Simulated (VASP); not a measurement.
Calculation: PBEsol GGA, VASP's PBE PAW potentials (set 64) (plane waves; VASP).

The input files of a VASP run:

### INCAR
```
# general
SYSTEM  = CdF2
PREC    = Accurate
ENCUT   = 520
LREAL   = .False.
LASPH   = .True.
NBANDS  = 51

# electronic loop
EDIFF   = 1E-7
NELM    = 100
ALGO    = Normal
LMAXMIX = 4

# smearing
ISMEAR  = 0
SIGMA   = 0.01

# functional
GGA     = PS

# output
LWAVE   = .False.
LCHARG  = .False.
NEDOS   = 1001

# other
LOPTICS = .True.
CSHIFT  = 0.1
```

POSCAR:
```
CdF2
1
    0.0000000000     2.6979385336     2.6979385336
    2.6979385336    -0.0000000000     2.6979385336
    2.6979385336     2.6979385336    -0.0000000000
Cd F
1 2
Direct
  0.0000000000   0.0000000000   0.0000000000
  0.2500000000   0.2500000000   0.2500000000
  0.7500000000   0.7500000000   0.7500000000
```

### KPOINTS
```
Regular mesh
0
gamma
11 11 11
```

POTCAR, in this order: Cd F (PBE.64 set). Program: vasp_std.

Output

**OSZICAR**
```
       N       E                     dE             d eps       ncg     rms          rms(c)
DAV:   1     0.241675032427E+03    0.24168E+03   -0.11656E+04  5888   0.517E+02
DAV:   2     0.847954041285E+00   -0.24083E+03   -0.21715E+03  6414   0.193E+02
DAV:   3    -0.129637665324E+02   -0.13812E+02   -0.13645E+02  6892   0.472E+01
DAV:   4    -0.130287623473E+02   -0.64996E-01   -0.64977E-01  6664   0.337E+00
DAV:   5    -0.130288538451E+02   -0.91498E-04   -0.91495E-04  6752   0.114E-01    0.968E+00
DAV:   6    -0.116149949642E+02    0.14139E+01   -0.77962E-01  6656   0.139E+01    0.775E+00
DAV:   7    -0.116171387981E+02   -0.21438E-02   -0.38547E-01  7024   0.218E+00    0.425E+00
DAV:   8    -0.115962713097E+02    0.20867E-01   -0.55031E-02  6535   0.106E+00    0.512E-01
DAV:   9    -0.115932594472E+02    0.30119E-02   -0.47102E-03  7053   0.514E-01    0.948E-02
DAV:  10    -0.115936866083E+02   -0.42716E-03   -0.16176E-03  6251   0.200E-01    0.106E-01
DAV:  11    -0.115937477702E+02   -0.61162E-04   -0.50873E-05  6522   0.508E-02    0.394E-02
DAV:  12    -0.115937468929E+02    0.87728E-06   -0.28139E-05  6344   0.222E-02    0.238E-02
DAV:  13    -0.115937485159E+02   -0.16231E-05   -0.17078E-06  6511   0.503E-03    0.556E-03
DAV:  14    -0.115937482717E+02    0.24424E-06   -0.31410E-07  6737   0.291E-03    0.206E-03
DAV:  15    -0.115937482726E+02   -0.93314E-09   -0.19152E-08  6004   0.842E-04
   1 F= -.11593748E+02 E0= -.11593748E+02  d E =-.582694E-18
 imaginary and real dielectric function
```

OUTCAR:
```
------------------------ aborting loop because EDIFF is reached ----------------------------------------
  FORCE on cell =-STRESS in cart. coord.  units (eV):
  Direction    XX          YY          ZZ          XY          YZ          ZX
  --------------------------------------------------------------------------------------
  Total        0.0050898      0.0050898      0.0050898     -0.0000000      0.0000000      0.0000000
  in kB        0.2076272      0.2076272      0.2076272     -0.0000000      0.0000000      0.0000000
  external PRESSURE =       0.2076272 kB  Pullay stress =       0.0000000 kB
  volume of cell :       39.28
      direct lattice vectors                 reciprocal lattice vectors
     0.000000000  2.697938534  2.697938534    -0.185326683  0.185326683  0.185326683
     2.697938534  0.000000000  2.697938534     0.185326683 -0.185326683  0.185326683
     2.697938534  2.697938534  0.000000000     0.185326683  0.185326683 -0.185326683
 POSITION                                       TOTAL-FORCE (eV/Angst)
 -----------------------------------------------------------------------------------
      0.00000      0.00000      0.00000        -0.000000     -0.000000      0.000000
      1.34897      1.34897      1.34897        -0.000000     -0.000000     -0.000000
      4.04691      4.04691      4.04691         0.000000      0.000000      0.000000
 -----------------------------------------------------------------------------------
    total drift:                                0.000000      0.000000      0.000000
  FREE ENERGIE OF THE ION-ELECTRON SYSTEM (eV)
  ---------------------------------------------------
  free  energy   TOTEN  =       -11.5937482726 eV

  energy  without entropy=      -11.5937482726  energy(sigma->0) =      -11.59374827

 plasma frequency squared (from intraband transitions) (eV^2)
  --------------------------------------------------------------------------------------
       0.000      -0.000      -0.000
      -0.000       0.000      -0.000
      -0.000      -0.000       0.000

 plasma frequency squared (from interband transitions, int dw w eps(2)(w)) (eV^2)
  --------------------------------------------------------------------------------------
     637.409       0.000       0.000       0.000      -0.000      -0.000
       0.000      -0.000     637.409       0.000       0.000      -0.000
      -0.000       0.000       0.000       0.000     637.409       0.000
```
(Selected blocks of OUTCAR.)

The compound is CdF2 in the fluorite structure. It was relaxed first.
